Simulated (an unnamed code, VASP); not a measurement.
# CuAgW (CuAgW in the AlB2 type) in two plane-wave programs, part 2 of 2

One calculation is typed for both programs; each brings its own data sets. How far apart do they land? The cell is generated by rule, not measured, and may not be a known phase. The cell is taken from a series of runs on this material, whose earlier steps may have relaxed, scaled, displaced or heated it; both programs get it as it stands.

VASP 6.6.1 and the unnamed code.

So far: The starting structure; VASP: relaxation of cell and atoms, LDA, pair 1; the unnamed code: relaxation of cell and atoms, LDA, pair 1.

The structure was built from a prototype and need not be the compound's stable phase.

## (4) Side by side

Known differences besides the potentials themselves: the data sets hold 52 valence electrons in the unnamed code (on its PAW soft_1 files) and 28 in VASP; the cutoff is 420 eV in the unnamed code and 600 eV in VASP; VASP's log shows a relativistic correction to its local exchange, the unnamed code's none; the unnamed code adds a Pulay correction to the stress that steers its cell, VASP none. Total energies have different zeros and are not compared.

The two programs side by side:

```
                                         quantity  unnamed  VASP  difference
                                      volume (Å³)   42.13  42.01     +0.27 %
edge a after relaxation, in the typed setting (Å)   4.341  4.343     -0.04 %
edge c after relaxation, in the typed setting (Å)   2.581  2.572     +0.36 %
```

## (5) the unnamed code: relaxation of cell and atoms, LDA, pair 2

The relaxed volume is the usual yardstick between codes: in a stiff, nearly cubic crystal its relative difference is about their pressure difference at one cell divided by the bulk modulus.

The cell is taken from a series of runs on this material, whose earlier steps may have relaxed, scaled, displaced or heated it; both programs get it as it stands.

Input file input.yaml:

```yaml
crystal:
  lattice:
    - [4.3607934017, 0.0, 0.0]
    - [-2.1803967009, 3.7765578665, 0.0]
    - [0.0, 0.0, 2.5522513207]
  atoms:
    - { symbol: W, position: [0.0, 0.0, 0.0] }
    - { symbol: Cu, position: [0.3333333333, 0.6666666667, 0.5] }
    - { symbol: Ag, position: [0.6666666667, 0.3333333333, 0.5] }
kpoints:
  mp_grid: { grid: [9, 9, 12] }
hamiltonian:
  xc: lda
  pseudopotentials: { kind: paw, paw: { folder: soft_1 }, xc_functional: pbe }
scf:
  occupations: { method: gaussian, width: 0.1 }
output:
  forces: true
  stress: true
  eigenvalues: true
relax:
  adjacent_minimum: "off"
  f_tol: 0.005
  max_steps: 80
  cell: { stress_tol: 0.05 }
```

On the command line:

```bash
dft run input.yaml --threads 4 --pin off --max-ram 12288MiB --backend cpu --events-out ev --progress --plain --runs-dir out
```

Numbers of over 12 decimals in the logs are rounded to 6 here.

The log of the run:

```text
[...]
Crystal: 3 atoms, lattice volume = 42.032 Å³
Basis set: ecut = 420 eV, 855 PW (Γ)
Bands: 32, of which v1, the nominal top of the filled ones, is band 26 counted from 1 (25 counted from 0)
Symmetry: 12 space group operations
[...]
k-points: 84 of 972 (time reversal used)
[...]
--- Relaxed structure (4 steps of the walk, 4 accepted, 1 SCFs on fresh bases) ---
[...]
cell:  # Å, volume = 42.1342 Å³
    - [4.342023, 2.874315772467785e-11, 0.0]
    - [-2.171011, 3.760302, 0.0]
    - [0.0, 0.0, 2.580597]
  atoms:
    - { symbol: W, position: [0, 0, 0.0] }
    - { symbol: Cu, position: [0.333333, 0.666667, 0.5] }
    - { symbol: Ag, position: [0.666667, 0.333333, 0.5] }
[key lines of the parts left out:]
SCF converged after 8 iterations
Free energy (F): -24142.866085 eV
Fermi energy:    20.386364 eV
P = ⅓ Tr σ = -0.0012 GPa (-0.012 kbar)
```

Run time: 17 s. Hardware: 4 threads of Arm Neoverse V1, shared host; peak memory 0.48 GiB.

## (6) VASP: relaxation of cell and atoms, LDA, pair 2

The same cell, functional (in two slightly different forms), mesh and smearing now go to VASP, with its own data sets.

Input file INCAR:

```
SYSTEM = CuAgW
PREC = Accurate
ENCUT = 600
EDIFF = 1E-07
NELM = 120
ISMEAR = 0
SIGMA = 0.1
LREAL = .FALSE.
ALGO = Normal
GGA = PW92
NBANDS = 20
LASPH = .TRUE.
LORBIT = 11
LWAVE = .FALSE.
LCHARG = .FALSE.
ISIF = 3
IBRION = 2
NSW = 80
EDIFFG = -0.005
GGA_COMPAT = .FALSE.
NELMIN = 4
KPAR = 2
```

Input file POSCAR:

```
CuAgW
1.0
    4.3607930000      0.0000000000      0.0000000000
   -2.1803970000      3.7765580000      0.0000000000
    0.0000000000      0.0000000000      2.5522510000
W Cu Ag
1 1 1
Direct
    0.0000000000      0.0000000000      0.0000000000
    0.3333333333      0.6666666667      0.5000000000
    0.6666666667      0.3333333333      0.5000000000
```

Input file KPOINTS:

```
Automatic mesh
0
Gamma
9 9 12
0 0 0
```

The projector-augmented-wave data sets are W, Cu and Ag (LDA family, release 64).

On the command line:

```bash
mpirun -np 2 vasp_std
```

The log of the run:

```text
[banner, memory and clock lines left out]
running    2 mpi-ranks, on    1 nodes
[...]
[... a notice as in an earlier step ...]

 LDA part: xc-table for (Slater(with rela. corr.)+PW92), standard interpolation
 POSCAR, INCAR and KPOINTS ok, starting setup
[...]
entering main loop
       N       E                     dE             d eps       ncg     rms          rms(c)
DAV:   1     0.195160131528E+03    0.19516E+03   -0.14830E+04  3448   0.206E+03
DAV:   2    -0.103862418112E+02   -0.20555E+03   -0.19595E+03  3448   0.383E+02
DAV:   3    -0.234506600235E+02   -0.13064E+02   -0.12249E+02  4204   0.101E+02
DAV:   4    -0.237983237557E+02   -0.34766E+00   -0.34559E+00  4252   0.152E+01
[...]
DAV:  15    -0.209090362224E+02    0.76974E-06   -0.57688E-06  5196   0.610E-02    0.457E-03
DAV:  16    -0.209090360874E+02    0.13499E-06   -0.33556E-07  2972   0.158E-02    0.305E-03
DAV:  17    -0.209090360378E+02    0.49537E-07   -0.19931E-07  2036   0.130E-02
   1 F= -.20909036E+02 E0= -.20903467E+02  d E =-.209090E+02
[... from here on, the cycles between the ionic steps are left out ...]
   2 F= -.20910983E+02 E0= -.20905221E+02  d E =-.194726E-02
   3 F= -.20913026E+02 E0= -.20907409E+02  d E =-.399006E-02
   4 F= -.20912830E+02 E0= -.20907273E+02  d E =0.195635E-03
   5 F= -.20913232E+02 E0= -.20907641E+02  d E =-.205921E-03
[...]
reached required accuracy - stopping structural energy minimisation
```

OUTCAR, selected parts (step 6):

```text
  Total        0.0042922      0.0042922      0.0025382     -0.0000000      0.0000000      0.0000000
  in kB        0.1636678      0.1636678      0.0967840     -0.0000000      0.0000000      0.0000000
  external PRESSURE =       0.1413732 kB  Pullay stress =       0.0000000 kB

 POSITION                                       TOTAL-FORCE (eV/Angst)
 -----------------------------------------------------------------------------------
      0.00000      0.00000      0.00000         0.000000     -0.000000      0.000000
     -0.00000      2.50793      1.28562        -0.000000     -0.000000      0.000000
      2.17193      1.25397      1.28562        -0.000000      0.000000      0.000000
 -----------------------------------------------------------------------------------
    total drift:                                0.000002      0.000004     -0.000000

  FREE ENERGIE OF THE ION-ELECTRON SYSTEM (eV)
  ---------------------------------------------------
  free  energy   TOTEN  =       -20.9132320204 eV

  energy  without entropy=      -20.9020499317  energy(sigma->0) =      -20.90764098

[... 2 parts as in an earlier step ...]

[... 2 further parts left out ...]
[key lines of the parts left out:]
E-fermi :   9.1217
```

## (7) Comparison

What differs besides the data sets and the points named for the pairs above, as far as they apply: the data sets hold 52 valence electrons in the unnamed code (on its PAW soft_1 files) and 28 in VASP. Total energies have different zeros and are not compared.

The two programs side by side:

```
                                         quantity  unnamed  VASP  difference
                                      volume (Å³)   42.13  42.02     +0.28 %
edge a after relaxation, in the typed setting (Å)   4.342  4.344     -0.04 %
edge c after relaxation, in the typed setting (Å)   2.581  2.571     +0.37 %
```

## (8) the unnamed code: zone-centre phonons, LDA

Second derivatives magnify differences that forces hide, and they need a tight electronic threshold.

The cell is taken from a series of runs on this material, whose earlier steps may have relaxed, scaled, displaced or heated it; both programs get it as it stands.

Input file input.yaml:

```yaml
crystal:
  lattice:
    - [4.3411787984, 0.0, 0.0]
    - [-2.1705893992, 3.7595711218, 0.0]
    - [0.0, 0.0, 2.5811103205]
  atoms:
    - { symbol: W, position: [0.0, 0.0, 0.0] }
    - { symbol: Cu, position: [0.3333333333, 0.6666666667, 0.5] }
    - { symbol: Ag, position: [0.6666666667, 0.3333333333, 0.5] }
kpoints:
  mp_grid: { grid: [4, 4, 6] }
hamiltonian:
  xc: lda
  pseudopotentials: { kind: paw, paw: { folder: soft_1 }, xc_functional: pbe }
scf:
  occupations: { method: methfessel_paxton, width: 0.2 }
output:
  eigenvalues: true
phonons:
  method: dfpt
  qmesh: [2, 2, 2]
  temperatures: { t_max: 1000, t_step: 50 }
  qpath:
    path:
      - [[0.0, 0.0, 0.0], [0.5, 0.0, 0.0], [0.33333333, 0.33333333, 0.0], [0.0, 0.0, 0.0], [0.0, 0.0, 0.5], [0.5, 0.0, 0.5], [0.33333333, 0.33333333, 0.5], [0.0, 0.0, 0.5]]
      - [[0.5, 0.0, 0.5], [0.5, 0.0, 0.0]]
      - [[0.33333333, 0.33333333, 0.5], [0.33333333, 0.33333333, 0.0]]
    npoints: 10
```

On the command line:

```bash
dft run input.yaml --threads 4 --pin off --max-ram 12288MiB --backend cpu --events-out ev --progress --plain --runs-dir out
```

The log of the run:

```text
[...]
largest difference from the sums on the solved wave vectors: F 5.65e-2 eV, S 8.87e-5 and C_V 3.23e-5 eV/K
  zero-point energy: 0.085334 eV/cell   skipped modes (ω ≤ 0): 3   left out of the sums: 5.43e-5 of the cell's modes: C_V's classical limit lies that fraction below 3 k_B per atom; for a crystal, a wire or a layer, F and S can be off by more, and a phonons.interpolated_qmesh denser along its periods is the remedy for the sampling
[key lines of the parts left out:]
SCF converged after 10 iterations
Free energy (F): -24142.901462 eV
Fermi energy:    20.472285 eV
```

Elapsed: 37 s, on 4 threads of Arm Neoverse V1, shared host; peak memory 0.54 GiB.

## (9) VASP: zone-centre phonons, LDA

The same cell, functional (in two slightly different forms), mesh and smearing now go to VASP, with its own data sets.

Input file INCAR:

```
SYSTEM = CuAgW
PREC = Accurate
ENCUT = 600
EDIFF = 1E-08
NELM = 120
ISMEAR = 1
SIGMA = 0.2
LREAL = .FALSE.
ALGO = Normal
GGA = PW92
NBANDS = 20
LASPH = .TRUE.
LORBIT = 11
LWAVE = .FALSE.
LCHARG = .FALSE.
ISIF = 2
IBRION = 8
GGA_COMPAT = .FALSE.
KPAR = 2
```

Input file POSCAR:

```
CuAgW
1.0
    4.3411787984      0.0000000000      0.0000000000
   -2.1705893992      3.7595711218      0.0000000000
    0.0000000000      0.0000000000      2.5811103205
W Cu Ag
1 1 1
Direct
    0.0000000000      0.0000000000      0.0000000000
    0.3333333333      0.6666666667      0.5000000000
    0.6666666667      0.3333333333      0.5000000000
```

Input file KPOINTS:

```
Automatic mesh
0
Gamma
4 4 6
0 0 0
```

On the command line:

```bash
mpirun -np 2 vasp_std
```

The log of the run:

```text
[... set-up lines as in an earlier step ...]
 entering main loop
       N       E                     dE             d eps       ncg     rms          rms(c)
DAV:   1     0.182278475594E+03    0.18228E+03   -0.14694E+04   680   0.207E+03
DAV:   2    -0.119760920479E+02   -0.19425E+03   -0.18585E+03   656   0.372E+02
DAV:   3    -0.234224792351E+02   -0.11446E+02   -0.10750E+02   800   0.957E+01
DAV:   4    -0.237329691441E+02   -0.31049E+00   -0.30810E+00   800   0.141E+01
[...]
DAV:  18    -0.209496131293E+02    0.37449E-06   -0.18847E-06   876   0.389E-02    0.341E-04
DAV:  19    -0.209496131430E+02   -0.13634E-07   -0.14737E-07   680   0.339E-03    0.892E-04
DAV:  20    -0.209496131435E+02   -0.55934E-09   -0.14055E-09   360   0.880E-04
   1 F= -.20949613E+02 E0= -.20948150E+02  d E =-.438964E-02
 Linear response reoptimize wavefunctions to high precision
DAV:   1    -0.209496131431E+02    0.39427E-09   -0.15575E-09   384   0.368E-04
DAV:   2    -0.209496131431E+02   -0.15007E-10   -0.32825E-10   376   0.247E-04
 Linear response DOF=           6
 Linear response progress:
[...]
RMM:  14    -0.303393043689E+00   -0.12909E-07    0.26335E-10  2658   0.308E-05    0.491E-06
RMM:  15    -0.303393026603E+00    0.17086E-07   -0.13840E-11  2795   0.160E-05    0.125E-06
RMM:  16    -0.303393033984E+00   -0.73817E-08   -0.12521E-10  2472   0.981E-06    0.917E-07
 first order change of Fermi-energy   0.13056E-03
 force on displaced ion       3 direction 1 : -11.848  -0.001   0.000
 Linear response progress:
  Degree of freedom:   6/  6
       N       E                     dE             d eps       ncg     rms          rms(c)
RMM:   1    -0.280792309910E+00   -0.28079E+00   -0.19107E-01  1312   0.342E+00
RMM:   2    -0.278956987237E+00    0.18353E-02   -0.96290E-03   999   0.928E-01    0.117E-01
RMM:   3    -0.278414658930E+00    0.54233E-03   -0.12590E-03  1123   0.277E-01    0.695E-02
RMM:   4    -0.278119806727E+00    0.29485E-03   -0.64176E-04  1137   0.155E-01    0.111E-02
[...]
RMM:  11    -0.278060121370E+00    0.43074E-06   -0.29164E-09  1195   0.953E-05    0.151E-05
RMM:  12    -0.278060088005E+00    0.33365E-07   -0.23492E-09  1170   0.410E-05    0.290E-06
RMM:  13    -0.278060081766E+00    0.62386E-08   -0.17833E-09  1243   0.240E-05    0.141E-06
 first order change of Fermi-energy   0.45047E-03
 force on displaced ion       3 direction 3 :   0.000  -0.000  -2.795
 Linear response finished
```

Parts of OUTCAR (step 9):

```text
  Total        0.7382155      0.7382155     -2.3140565     -0.0000000      0.0000000      0.0000000
  in kB       28.0763841     28.0763841    -88.0099960     -0.0000000      0.0000000      0.0000000
  external PRESSURE =     -10.6190759 kB  Pullay stress =       0.0000000 kB

 POSITION                                       TOTAL-FORCE (eV/Angst)
 -----------------------------------------------------------------------------------
      0.00000      0.00000      0.00000         0.000000      0.000000      0.000000
     -0.00000      2.50638      1.29056         0.000000      0.000000      0.000000
      2.17059      1.25319      1.29056        -0.000000     -0.000000      0.000000
 -----------------------------------------------------------------------------------
    total drift:                               -0.000002      0.000001     -0.000000

[... 2 further parts left out ...]
```

The k-mesh is coarse for a metal.

## (10) Differences

What differs besides the data sets and the points named for the pairs above, as far as they apply: VASP's run holds the zone centre alone; the data sets hold 52 valence electrons in the unnamed code (on its PAW soft_1 files) and 28 in VASP. Total energies have different zeros and are not compared.

Compared:

```csv
quantity,unnamed code,VASP,difference
optical mode 1 (cm⁻¹),65.0,66.8,-2.59 %
optical mode 2 (cm⁻¹),121.9,121.6,+0.26 %
optical mode 3 to 4 (cm⁻¹),156.0,155.5,+0.37 %
optical mode 5 to 6 (cm⁻¹),234.2,235.6,-0.59 %
```

Modes are paired by rising frequency, not by their patterns, so a pair may set unlike modes beside each other; they are those without the splitting of longitudinal modes.

## (11) What came out

```json
{
 "difference in edge c after relaxation, in the typed setting (relaxation of cell and atoms, LDA, pair 1)": "0.36 %",
 "difference in edge c after relaxation, in the typed setting (relaxation of cell and atoms, LDA, pair 2)": "0.37 %",
 "r.m.s. difference of the optical zone-centre modes, each program's sorted by frequency (zone-centre phonons, LDA)": "1.1 cm⁻¹",
 "difference in optical mode 1 (zone-centre phonons, LDA)": "-2.6 %"
}
```

In words: The difference in edge c after relaxation, in the typed setting is 0.37 % (relaxation of cell and atoms, LDA, pair 2), within the 1.2 % picked in this series as the mark of a large difference, as far as the stopping tolerances let one tell. The data sets hold unlike numbers of valence electrons (52 in the unnamed code and 28 in VASP), so part of the differences may come from the potentials. Among the rows given in per cent, the largest difference of the zone-centre phonons, LDA pair is in optical mode 1, -2.6 %. 1 further pair of this series is not shown here. Such differences can come from data sets, numerical settings and the points named under the comparisons, not from the functional's error against experiment.

[Lines on the potential files, build, host, timing and source positions are cut from VASP's logs without a mark.]

[Logs are printed without paths, hosts, clocks, repeated set-up lines and the standing remarks that a program may print on its own settings, such as how far it seeks lower states.]

[Hosts, paths, dates, database ids (printed as entryN), source tags and the programs' standing remarks are cut or masked in the printed files.]

[VASP runs that did not converge can be left out without a line of their own.]
